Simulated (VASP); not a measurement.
```
FeO
1.0
    4.40175     2.27379     2.27379
    2.27379     4.40175     2.27379
    2.27379     2.27379     4.40175
Fe O
2 2
Direct
  0.00000   0.00000   0.00000
  0.50000   0.50000   0.50000
  0.25000   0.25000   0.25000
  0.75000   0.75000   0.75000
```
Starting moments (μB, in the order of the record's atoms Fe Fe O O): 3.8 -3.8 0.0 0.0.

Calculation: PBE GGA + U (Dudarev), VASP's PBE PAW potentials (set 64) (plane waves; VASP 6.6.1). Numerical set-up: 520 eV cut-off, Gaussian smearing of 0.050 eV, potentials Fe O, U − J: Fe 5.30 eV.

Problem. Predict the cell moment, band gap (along the path) with the smallest direct gap where there is one.

Solution. 
| Property | Result |
|---|---|
| band gap (along the path) | none (metal, semimetal or under 0.01 eV) |
| cell moment | 0.00 μB |

Only differences to runs with the same potentials and settings are physical.

The compound is FeO in the rock salt, AFM-II order structure. It was relaxed first. A gapless solution with U can be a metastable orbital state.
